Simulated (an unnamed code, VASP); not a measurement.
# Cross-check of BaSrTi2O6 (BaTiO3/SrTiO3 (001), perovskite) between VASP and the unnamed code

Wanted: the spread between two codes on one cell, functional and k mesh. The structure shown is the end of the VASP relaxation below.

Method: plane waves, with VASP 6.6.1 beside it; single point at LDA, in the unnamed code.

## 1. The structure

The cell holds 30 atoms: 3 Ba, 18 O, 6 Ti and 3 Sr. Cell: a = 3.939 Å, b = 3.939 Å, c = 23.349 Å, α = 90.0°, β = 90.0°, γ = 90.0°. It derives from BaTiO3. As first built, before any earlier steps moved the atoms: superlattice of 15 atoms of BaTiO3 and 15 of SrTiO3 on the BaTiO3 lattice. The structure's axis is c.

## 2. VASP: relaxation, LDA

This run makes the geometry at which the two programs are then compared.

Lines of VASP's logs that name or quote its potential files are left out.

File INCAR:

```
SYSTEM = BaSrTi2O6
PREC = Normal
ENCUT = 520
EDIFF = 1E-05
NELM = 120
ISMEAR = 0
SIGMA = 0.05
LREAL = Auto
ALGO = Fast
GGA = CA
NBANDS = 144
LASPH = .TRUE.
LORBIT = 11
LWAVE = .FALSE.
LCHARG = .FALSE.
KPAR = 4
IBRION = 2
NSW = 60
ISIF = 2
EDIFFG = -0.03
POTIM = 0.4
MAXMIX = 40
ISYM = 2
```

File POSCAR:

```
BaSrTi2O6
1.0
    3.9393525210      0.0000000000      0.0000000000
    0.0000000000      3.9393525210      0.0000000000
    0.0000000000      0.0000000000     23.3487188040
Ba O Ti Sr
3 18 6 3
Direct
    0.0000000000      0.0000000000      0.0000000000
    0.0000000000      0.0000000000      0.1687181450
    0.0000000000      0.0000000000      0.3374362900
    0.5000000000      0.5000000000      0.0000000000
    0.5000000000      0.0000000000      0.0843590720
    0.0000000000      0.5000000000      0.0843590720
    0.5000000000      0.5000000000      0.1687181450
    0.5000000000      0.0000000000      0.2530772170
    0.0000000000      0.5000000000      0.2530772170
    0.5000000000      0.5000000000      0.3374362900
    0.5000000000      0.0000000000      0.4217953620
    0.0000000000      0.5000000000      0.4217953620
    0.5000000000      0.5000000000      0.5064359810
    0.5000000000      0.0000000000      0.5882206610
    0.0000000000      0.5000000000      0.5882206610
    0.5000000000      0.5000000000      0.6700053410
    0.5000000000      0.0000000000      0.7517900210
    0.0000000000      0.5000000000      0.7517900210
    0.5000000000      0.5000000000      0.8335747010
    0.5000000000      0.0000000000      0.9153593820
    0.0000000000      0.5000000000      0.9153593820
    0.5000000000      0.5000000000      0.0843590720
    0.5000000000      0.5000000000      0.2530772170
    0.5000000000      0.5000000000      0.4217953620
    0.5000000000      0.5000000000      0.5882206610
    0.5000000000      0.5000000000      0.7517900210
    0.5000000000      0.5000000000      0.9153593820
    0.0000000000      0.0000000000      0.5064359810
    0.0000000000      0.0000000000      0.6700053410
    0.0000000000      0.0000000000      0.8335747010
```

File KPOINTS:

```
Automatic mesh
0
Gamma
6 6 1
0 0 0
```

Potentials, in the order of the species: Ba_sv_GW, O, Ti_sv and Sr_sv (LDA family, release 64).

Run with:

```
$ mpirun -np 4 vasp_std
```

Numbers of over 12 decimals in the logs are rounded to 6 here.

What it wrote:

```text
[banner, memory and clock lines left out]
running    4 mpi-ranks, on    1 nodes
 distrk:  each k-point on    1 cores,    4 groups
 distr:  one band on    1 cores,    1 groups

 POSCAR found type information on POSCAR BaO TiSr
 POSCAR found :  4 types and      30 ions
 LDA part: xc-table for (Slater(with rela. corr.)+CA(PZ))
 , standard interpolation
 POSCAR, INCAR and KPOINTS ok, starting setup
 FFT: planning ... GRIDC
 FFT: planning ... GRID_SOFT
 FFT: planning ... GRID
 WAVECAR not read
 entering main loop
       N       E                     dE             d eps       ncg     rms          rms(c)
DAV:   1     0.392935096303E+04    0.39294E+04   -0.10782E+05  2880   0.185E+03
DAV:   2     0.521339092445E+03   -0.34080E+04   -0.31927E+04  3072   0.580E+02
DAV:   3    -0.262466363620E+03   -0.78381E+03   -0.76313E+03  3832   0.251E+02
DAV:   4    -0.333261273724E+03   -0.70795E+02   -0.70422E+02  4704   0.855E+01
DAV:   5    -0.337846783868E+03   -0.45855E+01   -0.45820E+01  5456   0.204E+01    0.669E+01
RMM:   6    -0.273403204247E+03    0.64444E+02   -0.34419E+02  3971   0.487E+01    0.301E+01
RMM:   7    -0.273325667701E+03    0.77537E-01   -0.35447E+01  4463   0.196E+01    0.289E+01
RMM:   8    -0.273462710236E+03   -0.13704E+00   -0.12395E+01  4698   0.857E+00    0.196E+01
RMM:   9    -0.273694642022E+03   -0.23193E+00   -0.34648E+00  4595   0.607E+00    0.838E+00
RMM:  10    -0.273769158527E+03   -0.74517E-01   -0.26792E+00  4748   0.405E+00    0.441E+00
RMM:  11    -0.273829328493E+03   -0.60170E-01   -0.11871E+00  4745   0.312E+00    0.168E+00
RMM:  12    -0.273914467513E+03   -0.85139E-01   -0.10299E+00  4699   0.252E+00    0.214E+00
RMM:  13    -0.273949714564E+03   -0.35247E-01   -0.63127E-01  4929   0.186E+00    0.838E-01
RMM:  14    -0.273996348904E+03   -0.46634E-01   -0.55201E-01  5070   0.145E+00    0.101E+00
[...]
RMM:  41    -0.274066623190E+03    0.19371E-02    0.10520E-02  3126   0.226E-01    0.330E-01
RMM:  42    -0.274065144347E+03    0.14788E-02    0.56272E-03  2982   0.222E-01    0.327E-01
RMM:  43    -0.274063078304E+03    0.20660E-02    0.10686E-02  3434   0.236E-01    0.267E-01
RMM:  44    -0.274061531158E+03    0.15471E-02    0.54713E-03  3085   0.229E-01    0.234E-01
RMM:  45    -0.274059445054E+03    0.20861E-02    0.10754E-02  2834   0.222E-01    0.226E-01
RMM:  46    -0.274057867874E+03    0.15772E-02    0.51160E-03  3022   0.224E-01    0.201E-01
RMM:  47    -0.274055744247E+03    0.21236E-02    0.10437E-02  2652   0.218E-01    0.203E-01
RMM:  48    -0.274054157092E+03    0.15872E-02    0.44384E-03  2892   0.219E-01    0.187E-01
[...]
RMM:   6    -0.274168226985E+03   -0.53809E-04   -0.75635E-04  4098   0.632E-02    0.187E-01
RMM:   7    -0.274168260152E+03   -0.33167E-04   -0.46289E-04  3551   0.502E-02    0.208E-01
RMM:   8    -0.274168281149E+03   -0.20997E-04   -0.29425E-04  3288   0.405E-02    0.202E-01
RMM:   9    -0.274168296312E+03   -0.15164E-04   -0.20180E-04  3143   0.335E-02    0.187E-01
RMM:  10    -0.274168305643E+03   -0.93303E-05   -0.13770E-04  3051   0.281E-02    0.170E-01
RMM:  11    -0.274168313813E+03   -0.81701E-05   -0.98269E-05  2888   0.243E-02
   8 F= -.27416831E+03 E0= -.27416831E+03  d E =-.220345E-02
[... from here on, the cycles between the ionic steps are left out ...]
   9 F= -.27416835E+03 E0= -.27416835E+03  d E =-.223465E-02
[...]
WARNING in EDDRMM: call to ZHEGV failed, returncode =   6  3    100
  10 F= -.27416933E+03 E0= -.27416933E+03  d E =-.988665E-03
  11 F= -.27416950E+03 E0= -.27416950E+03  d E =-.115681E-02
  12 F= -.27417032E+03 E0= -.27417032E+03  d E =-.819023E-03
[...]
WARNING in EDDRMM: call to ZHEGV failed, returncode =   8  4     50
  13 F= -.27417072E+03 E0= -.27417072E+03  d E =-.121546E-02
[...]
WARNING in EDDRMM: call to ZHEGV failed, returncode =   8  4     52
  14 F= -.27417151E+03 E0= -.27417151E+03  d E =-.789372E-03
[...]
WARNING in EDDRMM: call to ZHEGV failed, returncode =   6  3     45
  15 F= -.27417156E+03 E0= -.27417156E+03  d E =-.847576E-03
 curvature:  -1.39 expect dE=-0.115E-02 dE for cont linesearch -0.154E-05
 trial: gam= 0.61536 g(F)=  0.826E-03 g(S)=  0.000E+00 ort =-0.634E-04 (trialstep = 0.895E+00)
 search vector abs. value=  0.213E-02
 bond charge predicted
       N       E                     dE             d eps       ncg     rms          rms(c)
DAV:   1    -0.274170026421E+03    0.15376E-02   -0.26989E-01  3216   0.245E+00    0.877E-01
RMM:   2    -0.274171634448E+03   -0.16080E-02   -0.17817E-02  4276   0.545E-01    0.852E-01
RMM:   3    -0.274171898048E+03   -0.26360E-03   -0.35220E-03  4445   0.180E-01    0.583E-01
RMM:   4    -0.274171934277E+03   -0.36229E-04   -0.84001E-04  4428   0.787E-02    0.402E-01
RMM:   5    -0.274171950161E+03   -0.15884E-04   -0.36035E-04  3904   0.482E-02    0.348E-01
RMM:   6    -0.274171950695E+03   -0.53444E-06   -0.20442E-04  3538   0.366E-02    0.297E-01
RMM:   7    -0.274171952876E+03   -0.21802E-05   -0.13904E-04  3086   0.288E-02    0.203E-01
RMM:   8    -0.274171958666E+03   -0.57900E-05   -0.79582E-05  2774   0.236E-02
  16 F= -.27417196E+03 E0= -.27417196E+03  d E =-.393810E-03
 trial-energy change:   -0.000394  1 .order   -0.000364   -0.000705   -0.000024
 step:   0.9266(harm=  0.9266)  dis= 0.00274  next Energy=  -274.171930 (dE=-0.365E-03)
 reached required accuracy - stopping structural energy minimisation
```

Hardware: 4 MPI ranks of Intel Xeon Platinum 8375C at 2.90GHz (Ice Lake), shared host.

From OUTCAR (step 2):

```text
ion  position               nearest neighbor table
   1  0.000  0.000  0.000-  30 3.89
   2  0.000  0.000  0.169-
   3  0.000  0.000  0.337-  28 3.95
   4  0.500  0.500  0.000-  22 1.97  27 1.98
   5  0.500  0.000  0.084-  22 1.97  22 1.97
   6  0.000  0.500  0.084-  22 1.97  22 1.97
   7  0.500  0.500  0.169-  23 1.97  22 1.97
   8  0.500  0.000  0.253-  23 1.97  23 1.97
   9  0.000  0.500  0.253-  23 1.97  23 1.97
  10  0.500  0.500  0.337-  24 1.97  23 1.97
  11  0.500  0.000  0.422-  24 1.97  24 1.97  28 2.79  28 2.79
  12  0.000  0.500  0.422-  24 1.97  24 1.97  28 2.79  28 2.79
  13  0.500  0.500  0.506-  25 1.91  24 1.98  28 2.79  28 2.79  28 2.79  28 2.79
  14  0.500  0.000  0.588-  25 1.97  25 1.97  29 2.74  28 2.74  28 2.74  29 2.74
  15  0.000  0.500  0.588-  25 1.97  25 1.97  29 2.74  28 2.74  29 2.74  28 2.74
  16  0.500  0.500  0.670-  25 1.91  26 1.91  29 2.79  29 2.79  29 2.79  29 2.79
  17  0.500  0.000  0.752-  26 1.97  26 1.97  29 2.74  29 2.74  30 2.74  30 2.74
  18  0.000  0.500  0.752-  26 1.97  26 1.97  29 2.74  29 2.74  30 2.74  30 2.74
  19  0.500  0.500  0.834-  26 1.91  27 1.91  30 2.79  30 2.79  30 2.79  30 2.79
  20  0.500  0.000  0.915-  27 1.97  27 1.97  30 2.74  30 2.74
  21  0.000  0.500  0.915-  27 1.97  27 1.97  30 2.74  30 2.74
  22  0.500  0.500  0.084-   4 1.97   5 1.97   6 1.97   5 1.97   6 1.97   7 1.97
  23  0.500  0.500  0.253-   7 1.97   8 1.97   9 1.97   8 1.97   9 1.97  10 1.97
  24  0.500  0.500  0.422-  10 1.97  11 1.97  12 1.97  11 1.97  12 1.97  13 1.98  28 3.42  28 3.42
                            28 3.42  28 3.42
  25  0.500  0.500  0.588-  13 1.91  16 1.91  15 1.97  14 1.97  14 1.97  15 1.97  28 3.38  28 3.38
                            29 3.38  29 3.38  28 3.38  29 3.38  28 3.38  29 3.38
  26  0.500  0.500  0.752-  16 1.91  19 1.91  18 1.97  17 1.97  17 1.97  18 1.97  29 3.38  29 3.38
                            29 3.38  29 3.38  30 3.38  30 3.38  30 3.38  30 3.38
  27  0.500  0.500  0.915-  19 1.91  20 1.97  21 1.97  20 1.97  21 1.97   4 1.98  30 3.38  30 3.38
                            30 3.38  30 3.38
  28  0.000  0.000  0.506-  14 2.74  15 2.74  15 2.74  14 2.74  13 2.79  13 2.79  13 2.79  13 2.79
                            11 2.79  12 2.79  12 2.79  11 2.79  25 3.38  25 3.38  25 3.38  25 3.38
  29  0.000  0.000  0.670-  14 2.74  15 2.74  17 2.74  18 2.74  15 2.74  18 2.74  14 2.74  17 2.74
                            16 2.79  16 2.79  16 2.79  16 2.79  26 3.38  25 3.38  25 3.38  25 3.38
  30  0.000  0.000  0.834-  17 2.74  18 2.74  18 2.74  17 2.74  20 2.74  21 2.74  21 2.74  20 2.74
                            19 2.79  19 2.79  19 2.79  19 2.79  26 3.38  26 3.38  26 3.38  26 3.38

  LATTYP: Found a simple tetragonal cell.
 ALAT       =     3.9393525210
 C/A-ratio  =     5.9270447820

 Subroutine GETGRP returns: Found  8 space group operations
 (whereof  8 operations were pure point group operations)

The static configuration has the point symmetry C_4v.

 Found     10 irreducible k-points:

   k-points           NKPTS =     10   k-points in BZ     NKDIM =     10   number of bands    NBANDS=    144

   dimension x,y,z NGX =    24 NGY =   24 NGZ =  140
   dimension x,y,z NGXF=    48 NGYF=   48 NGZF=  280

   ENCUT  =  520.0 eV  38.22 Ry    6.18 a.u.   7.32  7.32 43.41*2*pi/ulx,y,z

   NELECT =     240.0000    total number of electrons

 k-points in reciprocal lattice and weights: Automatic mesh
   0.00000000  0.00000000  0.00000000       0.028
   0.16666667  0.00000000  0.00000000       0.111
   0.33333333  0.00000000  0.00000000       0.111
   0.50000000  0.00000000  0.00000000       0.056
   0.16666667  0.16666667  0.00000000       0.111
   0.33333333  0.16666667  0.00000000       0.222
   0.50000000  0.16666667  0.00000000       0.111
   0.33333333  0.33333333  0.00000000       0.111
   0.50000000  0.33333333  0.00000000       0.111
   0.50000000  0.50000000  0.00000000       0.028

 average (electrostatic) potential at core
       1 -69.2058       2 -69.1788       3 -69.2260       4 -69.6840       5 -69.7164
       6 -69.7164       7 -69.6954       8 -69.7219       9 -69.7219      10 -69.7006
      11 -69.7204      12 -69.7204      13 -69.8685      14 -69.7174      15 -69.7174
      16 -69.8501      17 -69.6974      18 -69.6974      19 -69.8456      20 -69.7059
      21 -69.7059      22 -75.7580      23 -75.7690      24 -75.7315      25 -75.6803
      26 -75.6639      27 -75.7106      28 -33.4320      29 -33.4817      30 -33.4006

 E-fermi :   4.9817

 k-point     1 :       0.0000    0.0000    0.0000
  band No.  band energies     occupation
    ...
    116       4.3198      2.00000
    117       4.3198      2.00000
    118       4.5127      2.00000
    119       4.5208      2.00000
    120       4.5208      2.00000
    121       6.4522      0.00000
    122       6.4857      0.00000
    123       6.4857      0.00000
    124       6.4995      0.00000
    125       6.5134      0.00000
    ...

 k-point     2 :       0.1667    0.0000    0.0000
  band No.  band energies     occupation
    ...
    116       4.0773      2.00000
    117       4.1095      2.00000
    118       4.1342      2.00000
    119       4.3322      2.00000
    120       4.3510      2.00000
    121       6.5226      0.00000
    122       7.0056      0.00000
    123       7.0181      0.00000
    124       7.0480      0.00000
    125       7.0532      0.00000
    ...

 k-point     3 :       0.3333    0.0000    0.0000
  band No.  band energies     occupation
    ...
    116       4.1007      2.00000
    117       4.1101      2.00000
    118       4.3242      2.00000
    119       4.3268      2.00000
    120       4.4216      2.00000
    121       6.6001      0.00000
    122       7.1603      0.00000
    123       7.1650      0.00000
    124       7.9473      0.00000
    125       7.9603      0.00000
    ...

  Total       -9.5841276     -9.5841276     -2.8939493      0.0000000      0.0000000     -0.0000000
  in kB      -42.3789725    -42.3789725    -12.7964280      0.0000000      0.0000000     -0.0000000
  external PRESSURE =     -32.5181244 kB  Pullay stress =       0.0000000 kB

  energy-cutoff  :      520.00
  volume of cell :      362.34
      direct lattice vectors                 reciprocal lattice vectors
     3.939352521  0.000000000  0.000000000     0.253848823  0.000000000  0.000000000
     0.000000000  3.939352521  0.000000000     0.000000000  0.253848823  0.000000000
     0.000000000  0.000000000 23.348718804     0.000000000  0.000000000  0.042828902

 POSITION                                       TOTAL-FORCE (eV/Angst)
 -----------------------------------------------------------------------------------
      0.00000      0.00000     23.34125        -0.000000     -0.000000      0.003112
      3.93935      0.00000      3.94733        -0.000000     -0.000000      0.015340
      0.00000      0.00000      7.90904        -0.000000     -0.000000     -0.014125
      1.96968      1.96968     23.34536         0.000000     -0.000000     -0.013531
      1.96968      0.00000      1.96578        -0.000000     -0.000000      0.013285
      0.00000      1.96968      1.96578        -0.000000      0.000000      0.013285
      1.96968      1.96968      3.94547        -0.000000     -0.000000     -0.011787
      1.96968      0.00000      5.92552        -0.000000      0.000000      0.003092
      0.00000      1.96968      5.92552        -0.000000     -0.000000      0.003092
      1.96968      1.96968      7.89774        -0.000000     -0.000000      0.012331
      1.96968      3.93935      9.90679        -0.000000     -0.000000      0.002466
      3.93935      1.96968      9.90679        -0.000000     -0.000000      0.002466
      1.96968      1.96968     11.79211        -0.000000     -0.000000     -0.008527
      1.96968      3.93935     13.70999        -0.000000     -0.000000      0.006883
      3.93935      1.96968     13.70999        -0.000000     -0.000000      0.006883
      1.96968      1.96968     15.62474        -0.000000     -0.000000      0.007883
      1.96968      3.93935     17.54434        -0.000000     -0.000000     -0.011501
      3.93935      1.96968     17.54434        -0.000000     -0.000000     -0.011501
      1.96968      1.96968     19.45778        -0.000000     -0.000000     -0.002275
      1.96968      0.00000     21.33971        -0.000000     -0.000000     -0.011488
      3.93935      1.96968     21.33971        -0.000000      0.000000     -0.011488
      1.96968      1.96968      1.97501        -0.000000      0.000000      0.000717
      1.96968      1.96968      5.93015        -0.000000     -0.000000      0.000366
      1.96968      1.96968      9.88523         0.000000      0.000000      0.008549
      1.96968      1.96968     13.71311         0.000000     -0.000000     -0.003111
      1.96968      1.96968     17.54605        -0.000000     -0.000000      0.012152
      1.96968      1.96968     21.37138         0.000000      0.000000     -0.009311
      0.00000      3.93935     11.80272        -0.000000     -0.000000     -0.015491
      0.00000      3.93935     15.62837         0.000000     -0.000000      0.024351
      0.00000      3.93935     19.46032        -0.000000     -0.000000     -0.012118
 -----------------------------------------------------------------------------------
    total drift:                                0.000000     -0.000000      0.051494

  FREE ENERGIE OF THE ION-ELECTRON SYSTEM (eV)
  ---------------------------------------------------
  free  energy   TOTEN  =      -274.1719586656 eV

  energy  without entropy=     -274.1719586656  energy(sigma->0) =     -274.17195867

 reached required accuracy - stopping structural energy minimisation

 total charge
# of ion       s       p       d       f       tot
--------------------------------------------------
    1        2.489   5.723   0.345   0.089   8.646
    2        2.490   5.724   0.346   0.089   8.650
    3        2.488   5.722   0.344   0.088   8.643
    4        1.554   3.463   0.000   0.000   5.017
    5        1.554   3.464   0.000   0.000   5.018
    6        1.554   3.464   0.000   0.000   5.018
    7        1.554   3.462   0.000   0.000   5.015
    8        1.554   3.463   0.000   0.000   5.017
    9        1.554   3.463   0.000   0.000   5.017
   10        1.554   3.463   0.000   0.000   5.016
   11        1.552   3.463   0.000   0.000   5.016
   12        1.552   3.463   0.000   0.000   5.016
   13        1.557   3.479   0.000   0.000   5.036
   14        1.551   3.464   0.000   0.000   5.014
   15        1.551   3.464   0.000   0.000   5.014
   16        1.556   3.480   0.000   0.000   5.036
   17        1.551   3.463   0.000   0.000   5.014
   18        1.551   3.463   0.000   0.000   5.014
   19        1.557   3.480   0.000   0.000   5.037
   20        1.553   3.464   0.000   0.000   5.017
   21        1.553   3.464   0.000   0.000   5.017
   22        2.226   6.307   1.770   0.000  10.303
   23        2.225   6.307   1.769   0.000  10.301
   24        2.230   6.318   1.780   0.000  10.329
   25        2.235   6.330   1.791   0.000  10.356
   26        2.235   6.330   1.791   0.000  10.355
   27        2.231   6.319   1.782   0.000  10.331
   28        1.998   5.784   0.211   0.000   7.993
   29        1.998   5.782   0.209   0.000   7.989
   30        1.998   5.784   0.212   0.000   7.994
--------------------------------------------------
tot         54.806 134.817  12.350   0.266 202.239

[... 3 further parts left out ...]
```

This run has no spin polarisation, although Ti can carry a moment. The run keeps the 8 symmetry operations of its start, so it cannot find a distortion of lower symmetry.

(Part 1 of 2 ends here.)

[Lines on the potential files, build, host, timing and source positions are cut from VASP's logs without a mark.]

[Logs are printed without paths, hosts, clocks, repeated set-up lines and the standing remarks that a program may print on its own settings, such as how far it seeks lower states.]

[Hosts, paths, dates, database ids (printed as entryN), source tags and the programs' standing remarks are cut or masked in the printed files.]
